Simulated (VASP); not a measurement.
# BiIrS3 (Pm-3m) in VASP: single point with PBE

Aim: the single point of BiIrS3 with PBE.

Everything below comes from runs of VASP 6.6.1. Logs are shortened: lines on timing, memory, paths and dates and some standing lists are left out, and cuts for length are marked.

**1. The cell of the first run**

It takes space group Pm-3m (No. 221, cubic). Conventional cell: a = 4.693 Å, b = 4.693 Å, c = 4.693 Å, α = 90.00°, β = 90.00°, γ = 90.00°. Bi (site symmetry m-3m) has 12 S at 3.32 Å and 8 Ir at 4.06 Å within 4.4 Å. Ir (site symmetry m-3m) has 6 S at 2.35 Å within 3.1 Å. Within 3.1 Å of S (site symmetry 4/mmm) lie 2 Ir at 2.35 Å.

**2. Single point, PBE**

INCAR

```
PREC     = Accurate       # precision mode
ENCUT    = 520            # plane-wave cutoff, eV
EDIFF    = 1E-6           # SCF threshold, eV
ISMEAR   = 0              # smearing method
SIGMA    = 0.08           # smearing width, eV
LREAL    = False          # projectors in reciprocal space
LASPH    = True           # aspherical terms in the spheres
NELM     = 60             # most SCF steps
ALGO     = Normal         # electronic algorithm
ISIF     = 2              # what is computed and relaxed
LWAVE    = False          # write WAVECAR
LCHARG   = False          # write CHGCAR
GGA      = PE             # functional
NBANDS   = 29             # bands
```

KPOINTS

```
regular mesh
0
Gamma
  6 6 6
```

POSCAR

```
BiIrS3
1.0
    0.0000000000     -4.6931519300      0.0000000000
    0.0000000000      0.0000000000      4.6931519300
   -4.6931519300      0.0000000000      0.0000000000
Bi Ir S
1 1 3
Direct
    0.0000000000      0.0000000000      0.0000000000
    0.5000000000      0.5000000000      0.5000000000
    0.5000000000      0.5000000000      0.0000000000
    0.5000000000      0.0000000000      0.5000000000
    0.0000000000      0.5000000000      0.5000000000
```

Potentials or basis: VASP PAW PBE potentials, release 64 (Bi_d, Ir, S).

On the command line:

```bash
$ cat potpaw_PBE.64/Bi_d/POTCAR potpaw_PBE.64/Ir/POTCAR potpaw_PBE.64/S/POTCAR > POTCAR
$ mpirun -np 1 vasp_std > vasp.out
```

OUTCAR:

```text
PREC = Accurate
   ENCUT = 520
   EDIFF = 1E-6
   ISMEAR = 0
   LREAL = False
   LASPH = True
   NELM = 60
   ISIF = 2
   GGA = PE

 ion  position               nearest neighbor table
   1  0.000  0.000  0.000-   3 3.32   4 3.32   5 3.32   4 3.32   5 3.32   3 3.32   5 3.32   5 3.32
                             3 3.32   4 3.32   4 3.32   3 3.32
   2  0.500  0.500  0.500-   3 2.35   4 2.35   5 2.35   3 2.35   4 2.35   5 2.35
   3  0.500  0.500  0.000-   2 2.35   2 2.35   1 3.32   1 3.32   1 3.32   1 3.32
   4  0.500  0.000  0.500-   2 2.35   2 2.35   1 3.32   1 3.32   1 3.32   1 3.32
   5  0.000  0.500  0.500-   2 2.35   2 2.35   1 3.32   1 3.32   1 3.32   1 3.32

  LATTYP: Found a simple cubic cell.
 ALAT       =     4.6931519300

  Lattice vectors:

 A1 = (   0.0000000000,  -4.6931519300,   0.0000000000)
 A2 = (   0.0000000000,   0.0000000000,   4.6931519300)
 A3 = (  -4.6931519300,   0.0000000000,   0.0000000000)

Analysis of symmetry for initial positions (statically):
=====================================================================
 Subroutine PRICEL returns:
 Original cell was already a primitive cell.

 Routine SETGRP: Setting up the symmetry group for a
 simple cubic supercell.

 Subroutine GETGRP returns: Found 48 space group operations
 (whereof 48 operations were pure point group operations)
 out of a pool of 48 trial point group operations.

The static configuration has the point symmetry O_h .

Analysis of symmetry for dynamics (positions and initial velocities):
=====================================================================
 Subroutine PRICEL returns:
 Original cell was already a primitive cell.

 Routine SETGRP: Setting up the symmetry group for a
 simple cubic supercell.

 Subroutine GETGRP returns: Found 48 space group operations
 (whereof 48 operations were pure point group operations)
 out of a pool of 48 trial point group operations.

The dynamic configuration has the point symmetry O_h .

 Subroutine INISYM returns: Found 48 space group operations
 (whereof 48 operations are pure point group operations),
 and found     1 'primitive' translations

----------------------------------------------------------------------------------------

                                     Primitive cell

  volume of cell :     103.3698

  direct lattice vectors                    reciprocal lattice vectors
     0.000000000 -4.693151930  0.000000000     0.000000000 -0.213076417  0.000000000
     0.000000000  0.000000000  4.693151930     0.000000000  0.000000000  0.213076417
    -4.693151930  0.000000000  0.000000000    -0.213076417  0.000000000  0.000000000

  length of vectors
     4.693151930  4.693151930  4.693151930     0.213076417  0.213076417  0.213076417

  position of ions in fractional coordinates (direct lattice)
     0.000000000  0.000000000  0.000000000
     0.500000000  0.500000000  0.500000000
     0.500000000  0.500000000  0.000000000
     0.500000000  0.000000000  0.500000000
     0.000000000  0.500000000  0.500000000

  ion indices of the primitive-cell ions
   primitive index   ion index
                 1           1
                 2           2
                 3           3
                 4           4
                 5           5

----------------------------------------------------------------------------------------

 KPOINTS: regular mesh

Automatic generation of k-mesh.
 Grid dimensions read from file:
 generate k-points for:    6    6    6

 Generating k-lattice:

  Cartesian coordinates                     Fractional coordinates (reciprocal lattice)
     0.000000000 -0.035512736  0.000000000     0.166666667  0.000000000  0.000000000
     0.000000000  0.000000000  0.035512736     0.000000000  0.166666667  0.000000000
    -0.035512736  0.000000000  0.000000000     0.000000000  0.000000000  0.166666667

  Length of vectors
     0.035512736  0.035512736  0.035512736

  Shift w.r.t. Gamma in fractional coordinates (k-lattice)
     0.000000000  0.000000000  0.000000000

 Subroutine IBZKPT returns following result:
 ===========================================

 Found     20 irreducible k-points:

 Following reciprocal coordinates:
            Coordinates               Weight
  0.000000  0.000000  0.000000      1.000000
  0.166667  0.000000  0.000000      6.000000
  0.333333  0.000000  0.000000      6.000000
  0.500000  0.000000  0.000000      3.000000
  0.166667  0.166667  0.000000     12.000000
  0.333333  0.166667  0.000000     24.000000
[... 12 lines left out ...]
  0.500000  0.500000  0.333333      6.000000
  0.500000  0.500000  0.500000      1.000000
   k-points           NKPTS =     20   k-points in BZ     NKDIM =     20   number of bands    NBANDS=     29
   number of dos      NEDOS =    301   number of ions     NIONS =      5
   total plane-waves  NPLWV =  46656
   dimension x,y,z NGX =    36 NGY =   36 NGZ =   36
   dimension x,y,z NGXF=    72 NGYF=   72 NGZF=   72
   ions per type =               1   1   3
   NGX,Y,Z   is equivalent  to a cutoff of  12.75, 12.75, 12.75 a.u.
   NGXF,Y,Z  is equivalent  to a cutoff of  25.50, 25.50, 25.50 a.u.
 SYSTEM =  unknown system
   PREC   = accura    normal or accurate (medium, high low for compatibility)
   ISTART =      0    job   : 0-new  1-cont  2-samecut
   ICHARG =      2    charge: 1-file 2-atom 10-const
   ISPIN  =      1    spin polarized calculation?
   LNONCOLLINEAR =      F non collinear calculations
   LSORBIT =      F    spin-orbit coupling
   LASPH  =      T    aspherical Exc in radial PAW
   ENCUT  =  520.0 eV  38.22 Ry    6.18 a.u.   8.73  8.73  8.73*2*pi/ulx,y,z
   NELM   =     60;   NELMIN=  2; NELMDL= -5     # of ELM steps
   EDIFF  = 0.1E-05   stopping-criterion for ELM
   LREAL  =      F    real-space projection
   EDIFFG = 0.1E-04   stopping-criterion for IOM
   NSW    =      0    number of steps for IOM
   IBRION =     -1    ionic relax: 0-MD 1-quasi-New 2-CG
   NFREE  =      0    steps in history (QN), initial steepest desc. (CG)
   ISIF   =      2    stress and relaxation
   ISYM   =      2    0-nonsym 1-usesym 2-fastsym
   POTIM  = 0.5000    time-step for ionic-motion
   TEBEG  =    0.0;   TEEND  =   0.0 temperature during run
   PSTRESS=    0.0 pullay stress
   NELECT =      42.0000    total number of electrons
   NUPDOWN=      -1.0000    fix difference up-down
   EMIN   =  10.00;   EMAX   =-10.00  energy-range for DOS
   EFERMI =   0.00;   METHOD = LEGACY
   ISMEAR =     0;   SIGMA  =   0.08  broadening in eV -4-tet -1-fermi 0-gaus
   EFERMI_NEDOS =   21; number of points for ismear=-14 and -15
   IALGO  =     38    algorithm
   IMIX   =      4    mixing-type and parameters
     AMIX     =   0.40;   BMIX     =  1.00
     AMIX_MAG =   1.60;   BMIX_MAG =  1.00
  volume/ion in A,a.u.               =      20.67       139.51
  Fermi-wavevector in a.u.,A,eV,Ry     =   1.212532  2.291354 20.003756  1.470235
  Thomas-Fermi vector in A             =   2.348013
   LORBIT       =      0    0 simple, 1 ext, 2 COOP (PROOUT), +10 PAW based schemes
   GGA     = PE    functional components
   LHFCALC =     F    Hartree Fock is set to
   AEXX    =    0.0000 exact exchange contribution
   IVDW    =     0    specifies the selected vdW correction
   LEPSILON=     F    determine dielectric tensor
   LRPA    =     F    only Hartree local field effects (RPA)
 non-spin polarized calculation
 Gauss-broadening in eV      SIGMA  =   0.08
  energy-cutoff  :      520.00
  volume of cell :      103.37
 maximum number of plane-waves:      2803
 NGX is ok and might be reduce to    36
   NGX = 17   NGY = 17   NGZ = 17

 number of electron      41.9999993 magnetization

 Free energy of the ion-electron system (eV)
  ---------------------------------------------------
  ext. energy  EPLUGINS =         0.00000000
  ---------------------------------------------------
  free energy    TOTEN  =       -23.90963962 eV

  energy without entropy =      -23.89207355  energy(sigma->0) =      -23.90085658

 E-fermi :   6.3322     XC(G=0): -10.5886

 val. band max:        6.3314842907   @ k =   0.5000   0.1667   0.0000
 cond. band min:       6.3369914832   @ k =   0.3333   0.0000   0.0000
 fundamental gap:      0.0055071926
 Fermi energy:         6.3322231269

 k-point     1 :       0.0000    0.0000    0.0000
  band No.  band energies     occupation
      1     -16.9376      2.00000
      2     -16.9376      2.00000
      3     -16.9307      2.00000
      4     -16.9307      2.00000
      5     -16.9307      2.00000
      6      -8.1996      2.00000
[... 21 lines left out ...]
     28      11.4834      0.00000
     29      11.4834      0.00000

 k-point     2 :       0.1667    0.0000    0.0000
  band No.  band energies     occupation
      1     -16.9374      2.00000
      2     -16.9363      2.00000
      3     -16.9311      2.00000
      4     -16.9311      2.00000
      5     -16.9307      2.00000
      6      -8.0574      2.00000
[... 21 lines left out ...]
     28      12.0125      0.00000
     29      12.1379      0.00000

 k-point     3 :       0.3333    0.0000    0.0000
  band No.  band energies     occupation
      1     -16.9371      2.00000
      2     -16.9336      2.00000
      3     -16.9320      2.00000
      4     -16.9320      2.00000
      5     -16.9306      2.00000
      6      -7.6868      2.00000
[... 21 lines left out ...]
     28      13.3061      0.00000
     29      13.8661      0.00000

 k-point     4 :       0.5000    0.0000    0.0000
  band No.  band energies     occupation
      1     -16.9369      2.00000
      2     -16.9324      2.00000
      3     -16.9324      2.00000
      4     -16.9322      2.00000
      5     -16.9305      2.00000
      6      -7.3917      2.00000
[... 21 lines left out ...]
     28      14.2772      0.00000
     29      14.4180      0.00000

 k-point     5 :       0.1667    0.1667    0.0000
  band No.  band energies     occupation
      1     -16.9367      2.00000
      2     -16.9355      2.00000
      3     -16.9316      2.00000
      4     -16.9311      2.00000
      5     -16.9311      2.00000
      6      -7.9157      2.00000
[... 21 lines left out ...]
     28      12.3605      0.00000
     29      12.6395      0.00000
[... 382 lines left out ...]
     28      14.1145      0.00000
     29      14.1147      0.00000

 k-point    18 :       0.5000    0.3333    0.3333
  band No.  band energies     occupation
      1     -16.9346      2.00000
      2     -16.9345      2.00000
      3     -16.9338      2.00000
      4     -16.9310      2.00000
      5     -16.9297      2.00000
      6      -6.4360      2.00000
[... 21 lines left out ...]
     28      13.6796      0.00000
     29      13.9204      0.00000

 k-point    19 :       0.5000    0.5000    0.3333
  band No.  band energies     occupation
      1     -16.9352      2.00000
      2     -16.9344      2.00000
      3     -16.9344      2.00000
      4     -16.9303      2.00000
      5     -16.9290      2.00000
      6      -6.1986      2.00000
[... 21 lines left out ...]
     28      13.1189      0.00000
     29      13.3883      0.00000

 k-point    20 :       0.5000    0.5000    0.5000
  band No.  band energies     occupation
      1     -16.9352      2.00000
      2     -16.9352      2.00000
      3     -16.9352      2.00000
      4     -16.9290      2.00000
      5     -16.9290      2.00000
      6      -5.9750      2.00000
[... 21 lines left out ...]
     28      12.5674      0.00000
     29      12.5674      0.00000

------------------------ aborting loop because EDIFF is reached ----------------------------------------

  FORCE on cell =-STRESS in cart. coord.  units (eV):
  Direction    XX          YY          ZZ          XY          YZ          ZX
  --------------------------------------------------------------------------------------
  -------------------------------------------------------------------------------------
  Total        0.0821260      0.0821260      0.0821260     -0.0000000      0.0000000     -0.0000000
  in kB        1.2729091      1.2729091      1.2729091     -0.0000000      0.0000000     -0.0000000
  external PRESSURE =       1.2729091 kB  Pullay stress =       0.0000000 kB

 VOLUME and BASIS-vectors are now :
 -----------------------------------------------------------------------------
  energy-cutoff  :      520.00
  volume of cell :      103.37
      direct lattice vectors                 reciprocal lattice vectors
     0.000000000 -4.693151930  0.000000000     0.000000000 -0.213076417  0.000000000
     0.000000000  0.000000000  4.693151930     0.000000000  0.000000000  0.213076417
    -4.693151930  0.000000000  0.000000000    -0.213076417  0.000000000  0.000000000

 POSITION                                       TOTAL-FORCE (eV/Angst)
 -----------------------------------------------------------------------------------
      0.00000      0.00000      0.00000         0.000000      0.000000      0.000000
     -2.34658     -2.34658      2.34658         0.000000      0.000000      0.000000
      0.00000     -2.34658      2.34658         0.000000      0.000000      0.000000
     -2.34658     -2.34658      0.00000         0.000000      0.000000      0.000000
     -2.34658      0.00000      2.34658         0.000000      0.000000      0.000000
 -----------------------------------------------------------------------------------
    total drift:                               -0.000000     -0.000000      0.000000

  FREE ENERGIE OF THE ION-ELECTRON SYSTEM (eV)
  ---------------------------------------------------
  free  energy   TOTEN  =       -23.9096396192 eV

  energy  without entropy=      -23.8920735480  energy(sigma->0) =      -23.90085658
```

Run time: 1.7 min. Hardware: 1 thread of AMD EPYC 7R13 (Zen 3), shared host; peak memory 0.2 GiB.

Results:

```
Free energy            : -23.9096 eV
Pressure               : 0.1 GPa
Band gap on the k mesh : zero (band 21 reaches 6.66 eV, above the bottom of band 22 at 5.37 eV)
```

Caveat: spin-orbit coupling is left out, which moves the levels of the heavy elements.
